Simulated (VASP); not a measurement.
Input:

```
CELL_PARAMETERS angstrom
      0.00000     2.26868     2.26868
      2.26868     0.00000     2.26868
      2.26868     2.26868     0.00000
ATOMIC_POSITIONS crystal
  Ta 0.00000 0.00000 0.00000
  C  0.50000 0.50000 0.50000
```

Calculation: revPBE GGA, VASP's PBE PAW potentials (set 64) (plane waves; VASP). Numerical set-up: 520 eV cut-off, 14×14×14 Γ-centred mesh, first-order Methfessel-Paxton smearing of 0.10 eV, potentials Ta_pv C.

Q: Give the stress tensor in GPa (positive for a compressed cell).

A: 
```
-8.80   0.00   0.00
 0.00  -8.80   0.00
 0.00   0.00  -8.80
```
The pressure is its mean diagonal, -8.80 GPa.

The compound is TaC in the rock salt structure. This cell is one point of a volume scan, at 1.03 of the reference volume. The electron count is odd and the run is not spin-polarised, which forces a metal.
